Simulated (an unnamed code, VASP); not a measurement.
# Cross-check of In2O between VASP and the unnamed code, part 2 of 2

One calculation is typed for both programs; each brings its own data sets. How far apart do they land? The cell is generated by rule, not measured, and may not be a known phase. The cell is taken from a series of runs on this material, whose earlier steps may have relaxed, scaled, displaced or heated it; both programs get it as it stands.

VASP 6.6.1 and the unnamed code.

So far: The starting structure; the unnamed code: zone-centre phonons, PBE with D4.

## 3. VASP: zone-centre phonons, PBE with D4

Level of this step: PBE with D4; plane waves and PAW (In_d, O); invented cell (VASP).

The same cell, functional, mesh and smearing now go to VASP, with its own data sets.

Lines of VASP's logs that name or quote its potential files are left out.

INCAR reads:

```
SYSTEM = In2O
PREC = Accurate
ENCUT = 600
EDIFF = 1E-08
NELM = 120
ISMEAR = 1
SIGMA = 0.2
LREAL = .FALSE.
ALGO = Normal
GGA = PE
IVDW = 13
NBANDS = 39
LORBIT = 11
LWAVE = .FALSE.
LCHARG = .FALSE.
ISIF = 2
IBRION = 6
NFREE = 2
POTIM = 0.015
NSW = 1
LASPH = .TRUE.
GGA_COMPAT = .FALSE.
KPAR = 2
```

POSCAR reads:

```
In2O
1.0
    3.1797531748      0.0000000000      0.0000000000
    0.0000000000      5.9158083281      0.0000000000
    0.0000000000      0.0000000000      6.5014664868
In O
4 2
Direct
    0.5000000000      0.7536538143      0.7573369101
    0.0000000000      0.2536538143      0.2426630899
    0.5000000000      0.2463461857      0.7573369101
    0.0000000000      0.7463461857      0.2426630899
    0.0000000000      0.0000000000      0.9678949114
    0.5000000000      0.5000000000      0.0321050886
```

KPOINTS reads:

```
Automatic mesh
0
Gamma
12 6 6
0 0 0
```

Potentials, in the order of the species: In_d and O (PBE family, release 64).

On the command line:

```bash
mpirun -np 2 vasp_std
```

Numbers of over 12 decimals in the logs are rounded to 6 here.

Output:

```text
[banner, memory and clock lines left out]
running    2 mpi-ranks, on    1 nodes
 distrk:  each k-point on    1 cores,    2 groups
 distr:  one band on    1 cores,    1 groups

 POSCAR found type information on POSCAR InO
 POSCAR found :  2 types and       6 ions
 LDA part: xc-table for (Slater+PW92), standard interpolation
 POSCAR, INCAR and KPOINTS ok, starting setup
 FFT: planning ... GRIDC
 FFT: planning ... GRID_SOFT
 FFT: planning ... GRID
 WAVECAR not read
 entering main loop
       N       E                     dE             d eps       ncg     rms          rms(c)
DAV:   1     0.738701469579E+03    0.73870E+03   -0.32785E+04  8743   0.246E+03
DAV:   2     0.951778144997E+02   -0.64352E+03   -0.62238E+03  8757   0.587E+02
DAV:   3    -0.197903464312E+02   -0.11497E+03   -0.10930E+03 10877   0.233E+02
DAV:   4    -0.276593845936E+02   -0.78690E+01   -0.77979E+01 10586   0.623E+01
DAV:   5    -0.278782435619E+02   -0.21886E+00   -0.21876E+00 10680   0.102E+01    0.134E+01
DAV:   6    -0.239703994618E+02    0.39078E+01   -0.22186E+01 13483   0.347E+01    0.131E+01
DAV:   7    -0.235314164192E+02    0.43898E+00   -0.33513E+00 10595   0.110E+01    0.351E+00
DAV:   8    -0.235190487299E+02    0.12368E-01   -0.85165E-01 10318   0.395E+00    0.147E+00
DAV:   9    -0.235035915898E+02    0.15457E-01   -0.78589E-02 14735   0.239E+00    0.109E+00
DAV:  10    -0.234987511698E+02    0.48404E-02   -0.30148E-02 12567   0.141E+00    0.181E-01
DAV:  11    -0.234988277913E+02   -0.76621E-04   -0.43494E-03 12192   0.518E-01    0.848E-02
DAV:  12    -0.234988696980E+02   -0.41907E-04   -0.80104E-04 12270   0.195E-01    0.356E-02
DAV:  13    -0.234988544100E+02    0.15288E-04   -0.86188E-05 12080   0.631E-02    0.166E-02
DAV:  14    -0.234988539116E+02    0.49836E-06   -0.13373E-05 12063   0.179E-02    0.750E-03
DAV:  15    -0.234988533800E+02    0.53166E-06   -0.97238E-07 11517   0.528E-03    0.238E-03
DAV:  16    -0.234988531361E+02    0.24388E-06   -0.43429E-07 10047   0.328E-03    0.105E-03
DAV:  17    -0.234988531016E+02    0.34444E-07   -0.40338E-08  8901   0.117E-03    0.541E-04
DAV:  18    -0.234988530907E+02    0.10914E-07   -0.59667E-09  5944   0.636E-04    0.109E-04
DAV:  19    -0.234988530850E+02    0.57371E-08   -0.26018E-09  5523   0.548E-04
   1 F= -.25193735E+02 E0= -.25193989E+02  d E =0.760761E-03
[... from here on, the cycles between the ionic steps are left out ...]
   2 F= -.25193728E+02 E0= -.25193981E+02  d E =0.759530E-03
   6 F= -.25192996E+02 E0= -.25193229E+02  d E =0.698557E-03
   7 F= -.25193638E+02 E0= -.25193913E+02  d E =0.825045E-03
   8 F= -.25193619E+02 E0= -.25193874E+02  d E =0.765542E-03
   9 F= -.25193619E+02 E0= -.25193874E+02  d E =0.765533E-03
  10 F= -.25193472E+02 E0= -.25193726E+02  d E =0.761924E-03
  11 F= -.25193472E+02 E0= -.25193726E+02  d E =0.761916E-03
  12 F= -.25193326E+02 E0= -.25193591E+02  d E =0.797179E-03
 Finite differences progress:
  Degree of freedom:   6/  6
  Displacement:        1/  2
  Total:              11/ 12
 bond charge predicted
       N       E                     dE             d eps       ncg     rms          rms(c)
DAV:   1    -0.234880874117E+02    0.10125E-01   -0.48956E+00  8752   0.882E+00    0.399E-01
DAV:   2    -0.234991987598E+02   -0.11111E-01   -0.11563E-01 10671   0.173E+00    0.130E-01
DAV:   3    -0.234990279604E+02    0.17080E-03   -0.25376E-03 12079   0.348E-01    0.762E-02
DAV:   4    -0.234989203738E+02    0.10759E-03   -0.43591E-04 11183   0.131E-01    0.364E-02
DAV:   5    -0.234989116363E+02    0.87375E-05   -0.14714E-04 10462   0.879E-02    0.159E-02
DAV:   6    -0.234989142582E+02   -0.26219E-05   -0.31549E-05 10676   0.362E-02    0.109E-02
DAV:   7    -0.234989140903E+02    0.16794E-06   -0.31992E-06 12102   0.133E-02    0.403E-03
DAV:   8    -0.234989140833E+02    0.70022E-08   -0.11852E-06 10748   0.632E-03    0.154E-03
DAV:   9    -0.234989140642E+02    0.19045E-07   -0.11733E-07 10222   0.233E-03    0.555E-04
DAV:  10    -0.234989140725E+02   -0.82882E-08   -0.95260E-09  6280   0.717E-04
  13 F= -.25193578E+02 E0= -.25193819E+02  d E =0.723015E-03
 Finite differences progress:
  Degree of freedom:   6/  6
  Displacement:        2/  2
  Total:              12/ 12
```

Parts of OUTCAR (step 3):

```text
ion  position               nearest neighbor table
   1  0.500  0.754  0.757-   6 2.33   5 2.55   5 2.55   3 2.91   3 3.00   4 3.53   4 3.53   4 3.70
                             4 3.70
   2  0.000  0.254  0.243-   5 2.33   6 2.55   6 2.55   4 2.91   4 3.00   3 3.53   3 3.53   3 3.70
                             3 3.70
   3  0.500  0.246  0.757-   6 2.33   5 2.55   5 2.55   1 2.91   1 3.00   2 3.53   2 3.53   2 3.70
                             2 3.70
   4  0.000  0.746  0.243-   5 2.33   6 2.55   6 2.55   2 2.91   2 3.00   1 3.53   1 3.53   1 3.70
                             1 3.70
   5  0.000  0.000  0.968-   2 2.33   4 2.33   3 2.55   1 2.55   1 2.55   3 2.55
   6  0.500  0.500  0.032-   1 2.33   3 2.33   2 2.55   4 2.55   2 2.55   4 2.55

  LATTYP: Found a simple orthorhombic cell.
 ALAT       =     3.1797531748
 B/A-ratio  =     1.8604614896
 C/A-ratio  =     2.0446450178

 Subroutine GETGRP returns: Found  8 space group operations
 (whereof  4 operations were pure point group operations)

The static configuration has the point symmetry C_2v.
 The point group associated with its full space group is D_2h.

 Found    112 irreducible k-points:

   k-points           NKPTS =    112   k-points in BZ     NKDIM =    112   number of bands    NBANDS=     39

   dimension x,y,z NGX =    28 NGY =   48 NGZ =   54
   dimension x,y,z NGXF=    56 NGYF=   96 NGZF=  108

   ENCUT  =  600.0 eV  44.10 Ry    6.64 a.u.   6.35 11.82 12.99*2*pi/ulx,y,z

   NELECT =      64.0000    total number of electrons

 k-points in reciprocal lattice and weights: Automatic mesh
   0.00000000  0.00000000  0.00000000       0.002
   0.08333333  0.00000000  0.00000000       0.005
   0.16666667  0.00000000  0.00000000       0.005
   0.25000000  0.00000000  0.00000000       0.005
   0.33333333  0.00000000  0.00000000       0.005
   0.41666667  0.00000000  0.00000000       0.005
   0.50000000  0.00000000  0.00000000       0.002
   0.00000000  0.16666667  0.00000000       0.005
   0.08333333  0.16666667  0.00000000       0.009
[...]
-----------------------------------------------------------------------------------
    total drift:                                0.000000      0.000000      0.000168

  FREE ENERGIE OF THE ION-ELECTRON SYSTEM (eV)
  ---------------------------------------------------
  free  energy   TOTEN  =       -25.1935775060 eV

  energy  without entropy=      -25.1943005205  energy(sigma->0) =      -25.19381851

 Eigenvectors and eigenvalues of the dynamical matrix
 ----------------------------------------------------

   1 f  =    8.562830 THz    53.801849 2PiTHz  285.625271 cm-1    35.413004 meV
             X         Y         Z           dx          dy          dz
      1.589877  4.458472  4.923801    -0.000000   -0.045085   -0.000015
      0.000000  1.500567  1.577666     0.000000    0.045085   -0.000015
      1.589877  1.457337  4.923801    -0.000000   -0.045085    0.000015
      0.000000  4.415241  1.577666     0.000000    0.045085    0.000015
      0.000000  0.000000  6.292736    -0.000000   -0.704226   -0.000000
      1.589877  2.957904  0.208730     0.000000    0.704226    0.000000

   2 f  =    7.315587 THz    45.965189 2PiTHz  244.021719 cm-1    30.254824 meV
             X         Y         Z           dx          dy          dz
      1.589877  4.458472  4.923801     0.000000    0.223663   -0.033341
      0.000000  1.500567  1.577666     0.000000    0.223663    0.033341
      1.589877  1.457337  4.923801     0.000000   -0.223663   -0.033341
      0.000000  4.415241  1.577666     0.000000   -0.223663    0.033341
      0.000000  0.000000  6.292736     0.000000   -0.000000   -0.630656
      1.589877  2.957904  0.208730    -0.000000    0.000000    0.630656

   3 f  =    6.444865 THz    40.494283 2PiTHz  214.977566 cm-1    26.653809 meV
             X         Y         Z           dx          dy          dz
      1.589877  4.458472  4.923801    -0.000000    0.349015   -0.091229
      0.000000  1.500567  1.577666     0.000000   -0.349015   -0.091229
      1.589877  1.457337  4.923801    -0.000000   -0.349015   -0.091229
      0.000000  4.415241  1.577666     0.000000    0.349015   -0.091229
      0.000000  0.000000  6.292736    -0.000000    0.000000    0.489623
      1.589877  2.957904  0.208730     0.000000   -0.000000    0.489623

   4 f  =    4.913570 THz    30.872872 2PiTHz  163.899061 cm-1    20.320884 meV
             X         Y         Z           dx          dy          dz
      1.589877  4.458472  4.923801    -0.000000    0.358034    0.088960
      0.000000  1.500567  1.577666     0.000000   -0.358034    0.088960
      1.589877  1.457337  4.923801    -0.000000   -0.358034    0.088960
      0.000000  4.415241  1.577666     0.000000    0.358034    0.088960
      0.000000  0.000000  6.292736    -0.000000    0.000000   -0.477280
      1.589877  2.957904  0.208730     0.000000   -0.000000   -0.477280

   5 f  =    4.655907 THz    29.253926 2PiTHz  155.304339 cm-1    19.255275 meV
             X         Y         Z           dx          dy          dz
      1.589877  4.458472  4.923801    -0.000000   -0.041907   -0.497977
      0.000000  1.500567  1.577666     0.000000   -0.041907    0.497977
      1.589877  1.457337  4.923801    -0.000000    0.041907   -0.497977
      0.000000  4.415241  1.577666     0.000000    0.041907    0.497977
      0.000000  0.000000  6.292736    -0.000000   -0.000000    0.022928
      1.589877  2.957904  0.208730     0.000000   -0.000000   -0.022928

   6 f  =    4.584562 THz    28.805654 2PiTHz  152.924535 cm-1    18.960217 meV
             X         Y         Z           dx          dy          dz
      1.589877  4.458472  4.923801    -0.055359   -0.000000    0.000000
      0.000000  1.500567  1.577666     0.055359    0.000000   -0.000000
      1.589877  1.457337  4.923801    -0.055359    0.000000    0.000000
      0.000000  4.415241  1.577666     0.055359   -0.000000   -0.000000
      0.000000  0.000000  6.292736    -0.702759    0.000000    0.000000
      1.589877  2.957904  0.208730     0.702759   -0.000000    0.000000

   7 f  =    4.332058 THz    27.219121 2PiTHz  144.501892 cm-1    17.915943 meV
             X         Y         Z           dx          dy          dz
      1.589877  4.458472  4.923801     0.000000   -0.445218    0.030123
      0.000000  1.500567  1.577666    -0.000000   -0.445218   -0.030123
      1.589877  1.457337  4.923801     0.000000    0.445218    0.030123
      0.000000  4.415241  1.577666    -0.000000    0.445218   -0.030123
      0.000000  0.000000  6.292736     0.000000   -0.000000   -0.318979
      1.589877  2.957904  0.208730    -0.000000   -0.000000    0.318979

   8 f  =    3.415197 THz    21.458317 2PiTHz  113.918714 cm-1    14.124114 meV
             X         Y         Z           dx          dy          dz
      1.589877  4.458472  4.923801    -0.128301    0.000000   -0.000000
      0.000000  1.500567  1.577666    -0.128301   -0.000000   -0.000000
      1.589877  1.457337  4.923801    -0.128301    0.000000    0.000000
      0.000000  4.415241  1.577666    -0.128301   -0.000000    0.000000
      0.000000  0.000000  6.292736     0.683431   -0.000000    0.000000
      1.589877  2.957904  0.208730     0.683431   -0.000000    0.000000

   9 f  =    2.937902 THz    18.459384 2PiTHz   97.997868 cm-1    12.150182 meV
             X         Y         Z           dx          dy          dz
      1.589877  4.458472  4.923801     0.000000    0.125569   -0.483842
      0.000000  1.500567  1.577666     0.000000   -0.125569   -0.483842
      1.589877  1.457337  4.923801     0.000000    0.125569    0.483842
      0.000000  4.415241  1.577666     0.000000   -0.125569    0.483842
      0.000000  0.000000  6.292736    -0.000000   -0.016058   -0.000000
      1.589877  2.957904  0.208730    -0.000000    0.016058    0.000000

  10 f  =    2.721530 THz    17.099875 2PiTHz   90.780457 cm-1    11.255337 meV
             X         Y         Z           dx          dy          dz
      1.589877  4.458472  4.923801    -0.000000   -0.087663    0.363477
      0.000000  1.500567  1.577666    -0.000000   -0.087663   -0.363477
      1.589877  1.457337  4.923801    -0.000000   -0.087663   -0.363477
      0.000000  4.415241  1.577666    -0.000000   -0.087663    0.363477
      0.000000  0.000000  6.292736     0.000000    0.469467    0.000000
      1.589877  2.957904  0.208730     0.000000    0.469467    0.000000

  11 f  =    1.116649 THz     7.016114 2PiTHz   37.247411 cm-1     4.618088 meV
             X         Y         Z           dx          dy          dz
      1.589877  4.458472  4.923801     0.496926    0.000000   -0.000000
      0.000000  1.500567  1.577666    -0.496926   -0.000000    0.000000
      1.589877  1.457337  4.923801     0.496926    0.000000    0.000000
      0.000000  4.415241  1.577666    -0.496926   -0.000000   -0.000000
      0.000000  0.000000  6.292736    -0.078289   -0.000000    0.000000
      1.589877  2.957904  0.208730     0.078289   -0.000000    0.000000

  12 f  =    0.001639 THz     0.010299 2PiTHz    0.054677 cm-1     0.006779 meV
             X         Y         Z           dx          dy          dz
      1.589877  4.458472  4.923801    -0.000000   -0.483487   -0.000219
      0.000000  1.500567  1.577666    -0.000000   -0.483487    0.000219
      1.589877  1.457337  4.923801    -0.000000   -0.483487    0.000219
      0.000000  4.415241  1.577666    -0.000000   -0.483487   -0.000219
      0.000000  0.000000  6.292736    -0.000000   -0.180223   -0.000000
      1.589877  2.957904  0.208730    -0.000000   -0.180223   -0.000000

  13 f/i=    0.002289 THz     0.014379 2PiTHz    0.076337 cm-1     0.009465 meV
             X         Y         Z           dx          dy          dz
      1.589877  4.458472  4.923801    -0.000000    0.000021   -0.483491
      0.000000  1.500567  1.577666    -0.000000   -0.000021   -0.483491
      1.589877  1.457337  4.923801    -0.000000   -0.000021   -0.483491
      0.000000  4.415241  1.577666    -0.000000    0.000021   -0.483491
      0.000000  0.000000  6.292736    -0.000000    0.000000   -0.180203
      1.589877  2.957904  0.208730    -0.000000    0.000000   -0.180203
    [... 42 further lines ...]
      0.000000  4.415241  1.577666    -0.000000    0.092495    0.343343
      0.000000  0.000000  6.292736     0.000000   -0.497112    0.000000
      1.589877  2.957904  0.208730    -0.000000   -0.497112    0.000000

 ELASTIC MODULI CONTR FROM IONIC RELAXATION (kBar)
 Direction    XX          YY          ZZ          XY          YZ          ZX
 --------------------------------------------------------------------------------
 XX         -59.2132    -59.2279   -128.7105     -0.0000      0.0000     -0.0000
 YY         -59.2279   -179.5042   -399.6713     -0.0000      0.0000     -0.0000
 ZZ        -128.7105   -399.6713   -966.9078     -0.0000      0.0000     -0.0000
 XY          -0.0000     -0.0000     -0.0000      0.0000      0.0000      0.0000
 YZ           0.0000      0.0000      0.0000      0.0000    -97.3500     -0.0000
 ZX          -0.0000     -0.0000     -0.0000      0.0000     -0.0000    -47.5696
 --------------------------------------------------------------------------------

 total charge
# of ion       s       p       d       tot
------------------------------------------
    1        0.988   0.440   9.881  11.310
    2        0.988   0.440   9.881  11.310
    3        0.988   0.440   9.881  11.310
    4        0.988   0.440   9.881  11.310
    5        1.590   3.311   0.000   4.901
    6        1.590   3.311   0.000   4.901
--------------------------------------------------
tot          7.134   8.381  39.524  55.040
```

CONTCAR:

```
In2O
   1.00000000000000
     3.1797531748000001    0.0000000000000000    0.0000000000000000
     0.0000000000000000    5.9158083280999998    0.0000000000000000
     0.0000000000000000    0.0000000000000000    6.5014664868000001
  In              O
     4     2
Direct
     0.5000000000000000    0.7536538143000016    0.7573369101000011
     0.0000000000000000    0.2536538143000016    0.2426630898999989
     0.5000000000000000    0.2463461856999984    0.7573369101000011
     0.0000000000000000    0.7463461856999984    0.2426630898999989
     0.0000000000000000    0.0000000000000000    0.9655877396210726
     0.5000000000000000    0.5000000000000000    0.0321050885999981
```

Levels, forces or a CONTCAR printed for this step are those of its last displaced cell, not of the structure at rest.

## 4. Side by side

Known differences besides the potentials themselves: the cutoff is 420 eV in the unnamed code and 600 eV in VASP; the unnamed code takes the dispersion share of the force constants at frozen C6 weights, VASP differentiates the full forces; VASP uses finite displacements, the unnamed code perturbation theory. Total energies have different zeros and are not compared.

Both answers:

| quantity | unnamed code | VASP | difference |
| --- | --- | --- | --- |
| optical mode 1 (imaginary, printed as negative) (cm⁻¹) | -101.2 | -98.4 | -2.8 |
| optical mode 2 (imaginary, printed as negative) (cm⁻¹) | -42.3 | -42.3 | 0.0 |
| optical mode 3 (imaginary, printed as negative) (cm⁻¹) | -36.7 | -36.2 | -0.4 |
| optical mode 4 (imaginary, printed as negative) (cm⁻¹) | -7.0 | -6.9 | -0.2 |
| optical mode 5 (cm⁻¹) | 36.6 | 37.2 | -0.6 |
| optical mode 6 (cm⁻¹) | 84.6 | 90.8 | -6.79 % |
| optical mode 7 (cm⁻¹) | 97.1 | 98.0 | -0.96 % |
| optical mode 8 (cm⁻¹) | 114.0 | 113.9 | +0.09 % |
| optical mode 9 (cm⁻¹) | 144.4 | 144.5 | -0.10 % |
| optical mode 10 (cm⁻¹) | 153.6 | 152.9 | +0.45 % |
| optical mode 11 (cm⁻¹) | 154.7 | 155.3 | -0.36 % |
| optical mode 12 (cm⁻¹) | 160.8 | 163.9 | -1.89 % |
| optical mode 13 (cm⁻¹) | 211.7 | 215.0 | -1.51 % |
| optical mode 14 (cm⁻¹) | 238.9 | 244.0 | -2.11 % |
| optical mode 15 (cm⁻¹) | 284.4 | 285.6 | -0.44 % |

Modes are paired by rising frequency, not by their patterns, so a pair may set unlike modes beside each other; they are those without the splitting of longitudinal modes.

## 5. Results

| Property | Result |
| --- | --- |
| r.m.s. difference of the optical zone-centre modes, each program's sorted by frequency (zone-centre phonons, PBE with D4) | 2.5 cm⁻¹ |
| difference in optical mode 6 (zone-centre phonons, PBE with D4) | -6.8 % |

What this shows: The r.m.s. difference of the optical zone-centre modes, each program's sorted by frequency is 2.5 cm⁻¹ (zone-centre phonons, PBE with D4). Among the rows given in per cent, the largest difference of the zone-centre phonons, PBE with D4 pair is in optical mode 6, -6.8 %. How closely two codes agree says nothing of how well the functional describes the real material.

[Lines on the potential files, build, host, timing and source positions are cut from VASP's logs without a mark.]

[Logs are printed without paths, hosts, clocks, repeated set-up lines and the standing remarks that a program may print on its own settings, such as how far it seeks lower states.]

[Hosts, paths, dates, database ids (printed as entryN), source tags and the programs' standing remarks are cut or masked in the printed files.]

[VASP runs that did not converge can be left out without a line of their own.]
